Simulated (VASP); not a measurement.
# Mn2CuN2 (I4/mmm) in VASP: notebook

Mn2CuN2 is run at these levels: PBE; tasks: single point.

Everything below comes from runs of VASP 6.6.1. Logs are shortened: lines on timing, memory, paths and dates and some standing lists are left out, and cuts for length are marked.

## (1) The cell of the first run

The structure is tetragonal, space group I4/mmm (No. 139). The conventional cell has a = 3.142 Å, b = 3.142 Å, c = 10.164 Å, α = 90.00°, β = 90.00°, γ = 90.00°. Mn (site symmetry 4mm) has 4 N at 1.91 Å within 2.5 Å. Within 3.7 Å of Cu (site symmetry 4/mmm) lie 10 Mn at 2.65 to 3.63 Å and 8 N at 2.99 Å and 4 Cu at 3.14 Å. N (site symmetry -4m2) has 4 Mn at 1.91 Å and 4 N at 2.22 Å within 2.5 Å.

## (2) Single point, PBE, collinear spin, ferromagnetic start

Input file INCAR:

```
SYSTEM = Mn2CuN2
PREC     = Accurate       ! precision mode
ENCUT    = 520            ! plane-wave cutoff, eV
EDIFF    = 1E-6           ! SCF threshold, eV
ISMEAR   = 0              ! smearing method
SIGMA    = 0.1            ! smearing width, eV
LREAL    = .False.        ! projectors in reciprocal space
LASPH    = .True.         ! aspherical terms in the spheres
NELM     = 150            ! most SCF steps
ALGO     = Normal         ! electronic algorithm
ISIF     = 2              ! what is computed and relaxed
LWAVE    = .False.        ! write WAVECAR
LCHARG   = .False.        ! write CHGCAR
ISPIN    = 2              ! spin polarisation
MAGMOM   = 4 4 1 0 0      ! initial moments
LORBIT   = 11             ! projections on sites
LMAXMIX  = 4              ! l up to which the mixer works
GGA      = PE             ! functional
NBANDS   = 36             ! bands
```

Input file KPOINTS:

```
regular mesh
0
Gamma
  8 8 8
  0 0 0
```

Input file POSCAR:

```
Mn2CuN2
1.0
   -1.5707533609      1.5707533609      5.0818948839
    1.5707533609     -1.5707533609      5.0818948839
    1.5707533609      1.5707533609     -5.0818948839
Mn Cu N
2 1 2
Direct
    0.3570000000      0.3570000000      0.0000000000
    0.6430000000      0.6430000000      0.0000000000
    0.0000000000      0.0000000000      0.0000000000
    0.7500000000      0.2500000000      0.5000000000
    0.2500000000      0.7500000000      0.5000000000
```

Potentials or basis: VASP PAW PBE potentials, release 64 (Mn_pv, Cu, N).

Command:

```sh
$ cat potpaw_PBE.64/Mn_pv/POTCAR potpaw_PBE.64/Cu/POTCAR potpaw_PBE.64/N/POTCAR > POTCAR
$ mpirun -np 1 vasp_std > vasp.out
```

OUTCAR:

```text
SYSTEM = Mn2CuN2
   PREC = Accurate
   ENCUT = 520
   EDIFF = 1E-6
   ISMEAR = 0
   LREAL = .False.
   LASPH = .True.
   NELM = 150
   ISIF = 2
   ISPIN = 2
   LORBIT = 11
   GGA = PE

 ion  position               nearest neighbor table
   1  0.357  0.357  0.000-   4 1.91   5 1.91   5 1.91   4 1.91   3 2.65   3 2.65   3 2.65   3 2.65
                             2 2.91   2 3.11   2 3.11   2 3.11   2 3.11
   2  0.643  0.643  0.000-   5 1.91   4 1.91   4 1.91   5 1.91   3 2.65   3 2.65   3 2.65   3 2.65
                             1 2.91   1 3.11   1 3.11   1 3.11   1 3.11
   3  0.000  0.000  0.000-   2 2.65   2 2.65   2 2.65   1 2.65   2 2.65   1 2.65   1 2.65   1 2.65

   4  0.750  0.250  0.500-   1 1.91   2 1.91   1 1.91   2 1.91
   5  0.250  0.750  0.500-   1 1.91   2 1.91   1 1.91   2 1.91

  LATTYP: Found a body centered tetragonal cell.
 ALAT       =     3.1415067218
 C/A-ratio  =     3.2353232598

  Lattice vectors:

 A1 = (  -1.5707533609,   1.5707533609,   5.0818948839)
 A2 = (   1.5707533609,  -1.5707533609,   5.0818948839)
 A3 = (   1.5707533609,   1.5707533609,  -5.0818948839)

Analysis of symmetry for initial positions (statically):
=====================================================================
 Subroutine PRICEL returns:
 Original cell was already a primitive cell.

 Routine SETGRP: Setting up the symmetry group for a
 body centered tetragonal supercell.

 Subroutine GETGRP returns: Found 16 space group operations
 (whereof 16 operations were pure point group operations)
 out of a pool of 16 trial point group operations.

The static configuration has the point symmetry D_4h.

Analysis of symmetry for dynamics (positions and initial velocities):
=====================================================================
 Subroutine PRICEL returns:
 Original cell was already a primitive cell.

 Routine SETGRP: Setting up the symmetry group for a
 body centered tetragonal supercell.

 Subroutine GETGRP returns: Found 16 space group operations
 (whereof 16 operations were pure point group operations)
 out of a pool of 16 trial point group operations.

The dynamic configuration has the point symmetry D_4h.

Analysis of structural, dynamic, and magnetic symmetry:
=====================================================================
 Subroutine PRICEL returns:
 Original cell was already a primitive cell.

 Routine SETGRP: Setting up the symmetry group for a
 body centered tetragonal supercell.

 Subroutine GETGRP returns: Found 16 space group operations
 (whereof 16 operations were pure point group operations)
 out of a pool of 16 trial point group operations.

The overall configuration has the point symmetry D_4h.

 Subroutine INISYM returns: Found 16 space group operations
 (whereof 16 operations are pure point group operations),
 and found     1 'primitive' translations

----------------------------------------------------------------------------------------

                                     Primitive cell

  volume of cell :      50.1535

  direct lattice vectors                    reciprocal lattice vectors
    -1.570753361  1.570753361  5.081894884     0.000000000  0.318318593  0.098388497
     1.570753361 -1.570753361  5.081894884     0.318318593  0.000000000  0.098388497
     1.570753361  1.570753361 -5.081894884     0.318318593  0.318318593  0.000000000

  length of vectors
     5.546186785  5.546186785  5.546186785     0.333177165  0.333177165  0.450170472

  position of ions in fractional coordinates (direct lattice)
     0.357000000  0.357000000  0.000000000
     0.643000000  0.643000000  0.000000000
     0.000000000  0.000000000  0.000000000
     0.750000000  0.250000000  0.500000000
     0.250000000  0.750000000  0.500000000

  ion indices of the primitive-cell ions
   primitive index   ion index
                 1           1
                 2           2
                 3           3
                 4           4
                 5           5

----------------------------------------------------------------------------------------

 KPOINTS: regular mesh

Automatic generation of k-mesh.
 Grid dimensions read from file:
 generate k-points for:    8    8    8

 Generating k-lattice:

  Cartesian coordinates                     Fractional coordinates (reciprocal lattice)
     0.000000000  0.039789824  0.012298562     0.125000000  0.000000000 -0.000000000
     0.039789824  0.000000000  0.012298562     0.000000000  0.125000000 -0.000000000
[... 42 lines left out ...]
   total plane-waves  NPLWV =  74088
   dimension x,y,z NGX =    42 NGY =   42 NGZ =   42
   dimension x,y,z NGXF=    84 NGYF=   84 NGZF=   84
   ions per type =               2   1   2
   NGX,Y,Z   is equivalent  to a cutoff of  12.59, 12.59, 12.59 a.u.
   NGXF,Y,Z  is equivalent  to a cutoff of  25.18, 25.18, 25.18 a.u.
 SYSTEM =  Mn2CuN2
   PREC   = accura    normal or accurate (medium, high low for compatibility)
   ISTART =      0    job   : 0-new  1-cont  2-samecut
   ICHARG =      2    charge: 1-file 2-atom 10-const
   ISPIN  =      2    spin polarized calculation?
   LNONCOLLINEAR =      F non collinear calculations
   LSORBIT =      F    spin-orbit coupling
   LASPH  =      T    aspherical Exc in radial PAW
   ENCUT  =  520.0 eV  38.22 Ry    6.18 a.u.  10.31 10.31 10.31*2*pi/ulx,y,z
   NELM   =    150;   NELMIN=  2; NELMDL= -5     # of ELM steps
   EDIFF  = 0.1E-05   stopping-criterion for ELM
   LREAL  =      F    real-space projection
   EDIFFG = 0.1E-04   stopping-criterion for IOM
   NSW    =      0    number of steps for IOM
   IBRION =     -1    ionic relax: 0-MD 1-quasi-New 2-CG
   NFREE  =      0    steps in history (QN), initial steepest desc. (CG)
   ISIF   =      2    stress and relaxation
   ISYM   =      2    0-nonsym 1-usesym 2-fastsym
   POTIM  = 0.5000    time-step for ionic-motion
   TEBEG  =    0.0;   TEEND  =   0.0 temperature during run
   PSTRESS=    0.0 pullay stress
   NELECT =      47.0000    total number of electrons
   NUPDOWN=      -1.0000    fix difference up-down
   EMIN   =  10.00;   EMAX   =-10.00  energy-range for DOS
   EFERMI =   0.00;   METHOD = LEGACY
   ISMEAR =     0;   SIGMA  =   0.10  broadening in eV -4-tet -1-fermi 0-gaus
   EFERMI_NEDOS =   21; number of points for ismear=-14 and -15
   IALGO  =     38    algorithm
   IMIX   =      4    mixing-type and parameters
     AMIX     =   0.40;   BMIX     =  1.00
     AMIX_MAG =   1.60;   BMIX_MAG =  1.00
  volume/ion in A,a.u.               =      10.03        67.69
  Fermi-wavevector in a.u.,A,eV,Ry     =   1.602041  3.027418 34.919823  2.566535
  Thomas-Fermi vector in A             =   2.698924
   LORBIT       =     11    0 simple, 1 ext, 2 COOP (PROOUT), +10 PAW based schemes
   GGA     = PE    functional components
   LHFCALC =     F    Hartree Fock is set to
   AEXX    =    0.0000 exact exchange contribution
   IVDW    =     0    specifies the selected vdW correction
   LEPSILON=     F    determine dielectric tensor
   LRPA    =     F    only Hartree local field effects (RPA)
 spin polarized calculation
 Gauss-broadening in eV      SIGMA  =   0.10
  energy-cutoff  :      520.00
  volume of cell :       50.15
 maximum number of plane-waves:      1384
 NGX is ok and might be reduce to    42
   NGX = 21   NGY = 21   NGZ = 21

 number of electron      46.9999983 magnetization       2.2596005

 Free energy of the ion-electron system (eV)
  ---------------------------------------------------
  ext. energy  EPLUGINS =         0.00000000
  ---------------------------------------------------
  free energy    TOTEN  =       -36.47749515 eV

  energy without entropy =      -36.45397745  energy(sigma->0) =      -36.46573630

 E-fermi :   8.1359     XC(G=0): -12.8044

 val. band max:        8.1314729463   @ k =   0.3750   0.1250   0.0000
 cond. band min:       8.1382096048   @ k =   0.5000   0.1250   0.0000
 fundamental gap:      0.0067366585
 Fermi energy:         8.1359350034

 spin component 1

 k-point     1 :       0.0000    0.0000    0.0000
  band No.  band energies     occupation
      1     -41.0627      1.00000
      2     -41.0627      1.00000
      3     -41.0445      1.00000
      4     -41.0445      1.00000
      5     -40.8300      1.00000
      6     -40.7368      1.00000
[... 901 lines left out ...]
     34      17.5627      0.00000
     35      17.9658      0.00000

 [... further k-points ...]

 spin component 2

 k-point     1 :       0.0000    0.0000    0.0000
  band No.  band energies     occupation
      1     -39.7159      1.00000
      2     -39.7159      1.00000
      3     -39.6961      1.00000
      4     -39.6961      1.00000
      5     -39.6667      1.00000
      6     -39.5662      1.00000
[... 901 lines left out ...]
     34      17.7628      0.00000
     35      18.2426      0.00000

 [... further k-points ...]

 [bands above 35 left out]

------------------------ aborting loop because EDIFF is reached ----------------------------------------

  FORCE on cell =-STRESS in cart. coord.  units (eV):
  Direction    XX          YY          ZZ          XY          YZ          ZX
  --------------------------------------------------------------------------------------
  -------------------------------------------------------------------------------------
  Total        0.5993479      0.5993479     -3.1326604      0.0000000     -0.0000000      0.0000000
  in kB       19.1464338     19.1464338   -100.0742258      0.0000000     -0.0000000      0.0000000
  external PRESSURE =     -20.5937861 kB  Pullay stress =       0.0000000 kB

 VOLUME and BASIS-vectors are now :
 -----------------------------------------------------------------------------
  energy-cutoff  :      520.00
  volume of cell :       50.15
      direct lattice vectors                 reciprocal lattice vectors
    -1.570753361  1.570753361  5.081894884     0.000000000  0.318318593  0.098388497
     1.570753361 -1.570753361  5.081894884     0.318318593  0.000000000  0.098388497
     1.570753361  1.570753361 -5.081894884     0.318318593  0.318318593  0.000000000

 POSITION                                       TOTAL-FORCE (eV/Angst)
 -----------------------------------------------------------------------------------
      0.00000      0.00000      3.62847        -0.000000     -0.000000     -0.960817
      0.00000      0.00000      6.53532        -0.000000     -0.000000      0.960817
      0.00000      0.00000      0.00000         0.000000      0.000000     -0.000000
     -0.00000      1.57075      2.54095         0.000000      0.000000     -0.000000
      1.57075     -0.00000      2.54095         0.000000      0.000000     -0.000000
 -----------------------------------------------------------------------------------
    total drift:                               -0.000000     -0.000000      0.000000

  FREE ENERGIE OF THE ION-ELECTRON SYSTEM (eV)
  ---------------------------------------------------
  free  energy   TOTEN  =       -36.4774951462 eV

  energy  without entropy=      -36.4539774546  energy(sigma->0) =      -36.46573630

 total charge

# of ion       s       p       d       tot
------------------------------------------
    1        0.357   6.382   5.191  11.930
    2        0.357   6.382   5.191  11.930
    3        0.468   0.302   9.166   9.936
    4        1.281   2.391   0.000   3.673
    5        1.281   2.391   0.000   3.673
--------------------------------------------------
tot          3.744  17.850  19.549  41.143

 magnetization (x)

# of ion       s       p       d       tot
------------------------------------------
    1        0.012   0.012   1.188   1.212
    2        0.012   0.012   1.188   1.212
    3       -0.017  -0.008   0.065   0.040
    4       -0.009  -0.088   0.000  -0.097
    5       -0.009  -0.088   0.000  -0.097
--------------------------------------------------
tot         -0.012  -0.159   2.442   2.271
```

It took 5.7 min on 1 thread of Intel Xeon Platinum 8559C (Emerald Rapids), shared host; peak memory 0.4 GiB.

Results:

```yaml
Free_energy: -36.4775 eV
Pressure: -2.1 GPa
Largest_force: 0.961 eV/Å
Net_moment: 2.26 μB per cell
Site_moments: Mn +1.21; Cu +0.04; N -0.10 μB
Valence_electrons_inside_the_program's_atomic_spheres: Mn 11.93; Cu 9.94; N 3.67
```

Forces in eV/Å, atoms in the order of the input:
```
Mn   0.000  0.000 -0.961
Mn   0.000  0.000  0.961
Cu   0.000  0.000  0.000
N    0.000  0.000  0.000
N    0.000  0.000  0.000
```

Caveat: the stress differs along the axes, from -10 to 2 GPa; the run started ferromagnetic, and an antiferromagnetic order may lie lower in energy.

## (3) Single point, PBE, collinear spin, ferromagnetic start

This run uses another cell than the first one, of 10.11 Å³/atom.

Input file INCAR:

```
SYSTEM = Mn2CuN2
  PREC = Accurate
  ENCUT = 520
  EDIFF = 1E-7
  ISMEAR = 0
  SIGMA = 0.1
  LREAL = .False.
  LASPH = .True.
  NELM = 150
  ALGO = Normal
  ISIF = 2
  LWAVE = .False.
  LCHARG = .False.
  ISPIN = 2
  MAGMOM = 1.19 1.19 0 0 0
  LORBIT = 11
  LMAXMIX = 4
  GGA = PE
  NBANDS = 36
```

Input file KPOINTS:

```
Automatic mesh
0
Gamma
  8 8 8
  0 0 0
```

Input file POSCAR:

```
Mn2CuN2
1.0
   -1.6919654482      1.6919654482      4.4163664118
    1.6919654482     -1.6919654482      4.4163664118
    1.6919654482      1.6919654482     -4.4163664118
Mn Cu N
2 1 2
Direct
    0.3501505308      0.3501505308      0.0000000000
    0.6498494692      0.6498494692      0.0000000000
    0.0000000000      0.0000000000      0.0000000000
    0.7500000000      0.2500000000      0.5000000000
    0.2500000000      0.7500000000      0.5000000000
```

Potentials or basis: VASP PAW PBE potentials, release 64 (Mn_pv, Cu, N).

Command:

```sh
$ cat potpaw_PBE.64/Mn_pv/POTCAR potpaw_PBE.64/Cu/POTCAR potpaw_PBE.64/N/POTCAR > POTCAR
$ mpirun -np 1 vasp_std > vasp.out
```

Wall time 6.4 min (1 thread of Intel Xeon Platinum 8559C (Emerald Rapids), shared host); peak memory 0.4 GiB.

Results (log left out):

```
Free energy                                           : -36.6411 eV
Pressure                                              : -6.5 GPa
Largest force                                         : 0.100 eV/Å
Net moment                                            : 0.00 μB per cell
Valence electrons inside the program's atomic spheres : Mn 11.95; Cu 9.86; N 3.69
```

Forces in eV/Å, atoms in the order of the input:
```
Mn   0.000  0.000  0.100
Mn   0.000  0.000 -0.100
Cu   0.000  0.000  0.000
N    0.000  0.000  0.000
N    0.000  0.000  0.000
```

Stress tensor (GPa, compression positive):
```
-6.91  0.00  0.00
 0.00 -6.91  0.00
 0.00  0.00 -5.62
```

Levels at points of the mesh, in eV from the Fermi level:
Spin up:
```csv
k point,band 20,band 21,band 22,band 23,band 24,band 25,band 26,band 27
"(0.00, 0.00, 0.00)",-2.06,-0.92,-0.91,-0.36,1.60,1.67,1.85,1.85
"(0.50, 0.00, 0.00)",-1.95,-1.72,-0.63,-0.42,-0.26,0.17,1.20,2.11
"(0.50, 0.50, 0.00)",-1.64,-1.54,-1.41,-0.63,-0.56,-0.01,0.32,0.34
"(0.50, 0.50, 0.50)",-1.45,-1.26,-0.17,-0.08,0.45,0.45,1.50,2.56
```
Spin down:
| k point | band 21 | band 22 | band 23 | band 24 | band 25 | band 26 |
| --- | --- | --- | --- | --- | --- | --- |
| (0.00, 0.00, 0.00) | -0.92 | -0.91 | -0.36 | 1.60 | 1.67 | 1.85 |
| (0.50, 0.00, 0.00) | -1.72 | -0.63 | -0.42 | -0.26 | 0.17 | 1.20 |
| (0.50, 0.50, 0.00) | -1.54 | -1.41 | -0.63 | -0.56 | -0.01 | 0.32 |
| (0.50, 0.50, 0.50) | -1.26 | -0.17 | -0.08 | 0.45 | 0.45 | 1.50 |

Caveat: the cell stands under tension; the moments typed at the start vanished in this run. With open d or f shells a metallic result of PBE can be an artefact of self-interaction; +U or a hybrid may open a gap.
